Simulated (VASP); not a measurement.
# TiAs (P4/mmm) in VASP: further runs, part 2 of 2

VASP 6.6.1. The steps go on from the part before.

**3. Single point, LDA, non-collinear spin, zero start, spin-orbit coupling**

INCAR reads:

```
SYSTEM = TiAs
PREC     = Accurate       ! precision mode
ENCUT    = 500            ! plane-wave cutoff, eV
EDIFF    = 1E-6           ! SCF threshold, eV
ISMEAR   = -1             ! smearing method
SIGMA    = 0.05           ! smearing width, eV
LREAL    = .FALSE.        ! projectors in reciprocal space
LASPH    = .TRUE.         ! aspherical terms in the spheres
NELM     = 200            ! most SCF steps
ALGO     = Normal         ! electronic algorithm
ISIF     = 2              ! what is computed and relaxed
LWAVE    = .FALSE.        ! write WAVECAR
LCHARG   = .FALSE.        ! write CHGCAR
MAGMOM   = 0 0 0 0 0 0    ! initial moments
LORBIT   = 11             ! projections on sites
LSORBIT  = .TRUE.         ! spin-orbit coupling
GGA_COMPAT= .FALSE.      
LORBMOM  = .TRUE.       
LMAXMIX  = 4              ! l up to which the mixer works
GGA      = CA             ! functional
NBANDS   = 29             ! bands
```

KPOINTS reads:

```
Automatic mesh
0
G
  6 6 7
  0 0 0
```

POSCAR reads:

```
TiAs
1.0
    3.5863300000      0.0000000000      0.0000000000
    0.0000000000      3.5863300000      0.0000000000
    0.0000000000      0.0000000000      2.8093200000
Ti As
1 1
Direct
    0.0000000000      0.0000000000      0.0000000000
    0.5000000000      0.5000000000      0.0000000000
```

Potentials or basis: VASP PAW LDA potentials, release 64 (Ti_sv, As).

Command:

```
$ cat potpaw_LDA.64/Ti_sv/POTCAR potpaw_LDA.64/As/POTCAR > POTCAR
$ mpirun -np 1 vasp_ncl > vasp.out
```

Run time: 2.3 min. Hardware: 1 thread of Intel Xeon 8481C, shared host; peak memory 0.21 GiB.

The run converged. Its results:

- Free energy: -14.5379 eV
- Pressure: -2.6 GPa
- Net moment: 0.00 μB per cell
- Valence electrons inside the program's atomic spheres: Ti 10.33; As 2.87

Stress tensor (GPa, compression positive):
```
-1.30  0.00  0.00
 0.00 -1.30  0.00
 0.00  0.00 -5.08
```

Moments on the atoms (μB; x, y, z):
```
Ti  0.00 0.00 0.00
As  0.00 0.00 0.00
```

**4. Single point, PBE**

INCAR reads:

```
PREC = Accurate
ENCUT = 500
EDIFF = 1E-6
ISMEAR = 0
SIGMA = 0.014
LREAL = F
LASPH = T
NELM = 120
ALGO = Normal
ISIF = 2
LWAVE = F
LCHARG = T
GGA = PE
LELF = T
LVHAR = T
NBANDS = 16
GGA_COMPAT = F
```

KPOINTS reads:

```
regular mesh
0
Gamma
  8 8 9
```

POSCAR is that of step 3.

Potentials or basis: VASP PAW PBE potentials, release 64 (Ti_sv, As).

Command:

```
$ cat potpaw_PBE.64/Ti_sv/POTCAR potpaw_PBE.64/As/POTCAR > POTCAR
$ mpirun -np 1 vasp_std > vasp.out
```

OUTCAR:

```text
PREC = Accurate
   ENCUT = 500
   EDIFF = 1E-6
   ISMEAR = 0
   LREAL = F
   LASPH = T
   NELM = 120
   ISIF = 2
   GGA = PE

 ion  position               nearest neighbor table
   1  0.000  0.000  0.000-   2 2.54   2 2.54   2 2.54   2 2.54
   2  0.500  0.500  0.000-   1 2.54   1 2.54   1 2.54   1 2.54

  LATTYP: Found a simple tetragonal cell.
 ALAT       =     3.5863300000
 C/A-ratio  =     0.7833411872

  Lattice vectors:

 A1 = (   3.5863300000,   0.0000000000,   0.0000000000)
 A2 = (   0.0000000000,   3.5863300000,   0.0000000000)
 A3 = (   0.0000000000,   0.0000000000,   2.8093200000)

Analysis of symmetry for initial positions (statically):
=====================================================================
 Subroutine PRICEL returns:
 Original cell was already a primitive cell.

 Routine SETGRP: Setting up the symmetry group for a
 simple tetragonal supercell.

 Subroutine GETGRP returns: Found 16 space group operations
 (whereof 16 operations were pure point group operations)
 out of a pool of 16 trial point group operations.

[... 160 lines left out ...]

  energy without entropy =      -12.94038652  energy(sigma->0) =      -12.94061693

 E-fermi :   7.6452     XC(G=0): -10.9979

 val. band max:        7.6440773651   @ k =   0.2500   0.0000   0.4444
 cond. band min:       7.6498188132   @ k =   0.5000   0.5000   0.2222
 fundamental gap:      0.0057414481
 Fermi energy:         7.6452129748

 k-point     1 :       0.0000    0.0000    0.0000
  band No.  band energies     occupation
      1     -49.5397      2.00000
      2     -25.8821      2.00000
      3     -25.8821      2.00000
      4     -25.4368      2.00000
      5      -5.7188      2.00000
      6       5.8974      2.00000
[... 433 lines left out ...]
      3     -25.8734      2.00000
      4     -25.4898      2.00000
      5      -4.3134      2.00000
      6       1.5205      2.00000
[... 8 lines left out ...]
     15      14.5262      0.00000
     16      18.1259      0.00000

 [... further k-points ...]

------------------------ aborting loop because EDIFF is reached ----------------------------------------

  FORCE on cell =-STRESS in cart. coord.  units (eV):
  Direction    XX          YY          ZZ          XY          YZ          ZX
  --------------------------------------------------------------------------------------
  -------------------------------------------------------------------------------------
  Total        0.9768767      0.9768767      1.4781846      0.0000000      0.0000000      0.0000000
  in kB       43.3160259     43.3160259     65.5446944      0.0000000      0.0000000      0.0000000
  external PRESSURE =      50.7255820 kB  Pullay stress =       0.0000000 kB

 VOLUME and BASIS-vectors are now :
 -----------------------------------------------------------------------------
  energy-cutoff  :      500.00
  volume of cell :       36.13
      direct lattice vectors                 reciprocal lattice vectors
     3.586330000  0.000000000  0.000000000     0.278836582  0.000000000  0.000000000
     0.000000000  3.586330000  0.000000000     0.000000000  0.278836582  0.000000000
     0.000000000  0.000000000  2.809320000     0.000000000  0.000000000  0.355958025

 POSITION                                       TOTAL-FORCE (eV/Angst)
 -----------------------------------------------------------------------------------
      0.00000      0.00000      0.00000         0.000000      0.000000      0.000000
      1.79316      1.79316      0.00000         0.000000      0.000000      0.000000
 -----------------------------------------------------------------------------------
    total drift:                               -0.000000     -0.000000     -0.000000

  FREE ENERGIE OF THE ION-ELECTRON SYSTEM (eV)
  ---------------------------------------------------
  free  energy   TOTEN  =       -12.9408473401 eV

  energy  without entropy=      -12.9403865202  energy(sigma->0) =      -12.94061693
```

stdout:

```text
POSCAR found type information on POSCAR TiAs
 POSCAR found :  2 types and       2 ions
 scaLAPACK will be used
 LDA part: xc-table for (Slater+PW92), standard interpolation
 POSCAR, INCAR and KPOINTS ok, starting setup
 FFT: planning ... GRIDC
 FFT: planning ... GRID_SOFT
 FFT: planning ... GRID
 WAVECAR not read
 entering main loop
```

It took 31 s on 1 thread of Intel Xeon (Emerald Rapids), shared host; peak memory 0.17 GiB.

Results:

* Free energy: -12.9408 eV
* Pressure: 5.1 GPa
* Band gap on the k mesh: zero (an odd number of electrons rules out a gap without spin polarisation)

Stress tensor (GPa, compression positive):
```
4.33 0.00 0.00
0.00 4.33 0.00
0.00 0.00 6.55
```

Levels at points of the mesh, in eV from the Fermi level:
| k point | band 6 | band 7 | band 8 | band 9 | band 10 | band 11 |
| --- | --- | --- | --- | --- | --- | --- |
| (0.00, 0.00, 0.00) | -1.75 | -1.64 | -1.39 | -1.39 | 0.23 | 2.09 |
| (0.50, 0.00, 0.00) | -6.53 | -3.42 | -1.30 | 1.20 | 1.31 | 2.15 |
| (0.50, 0.50, 0.00) | -4.75 | -4.75 | -1.45 | 1.56 | 1.77 | 1.77 |

Caveat: the cell stands under pressure; an odd number of electrons without spin polarisation forces a metal; a magnetic or distorted state may lie lower.

**5. Summary**

| level | potentials or basis | spin | k mesh | smearing | gap on the mesh (eV) | pressure (GPa) |
| --- | --- | --- | --- | --- | --- | --- |
| PBE | VASP PAW PBE potentials, release 64 (Ti_sv, As) | off | 8 × 8 × 9 | gaussian 0.015 eV | none | 5.1 |
| LDA | VASP PAW LDA potentials, release 64 (Ti_sv, As) | non-collinear, zero start, SOC | 6 × 6 × 7 | fermi-dirac 0.05 eV | - | -2.6 |
| PBE | VASP PAW PBE potentials, release 64 (Ti_sv, As) | off | 8 × 8 × 9 | gaussian 0.014 eV | none | 5.1 |

Alike in all rows: task single point; cell as given; cutoff (eV) 500.

Caveats: the cell stands under pressure (at least some runs); an odd number of electrons without spin polarisation forces a metal (at least some runs); a magnetic or distorted state may lie lower (at least some runs).

Total energies depend on the potentials used, so only differences within one code and one set of settings carry meaning.
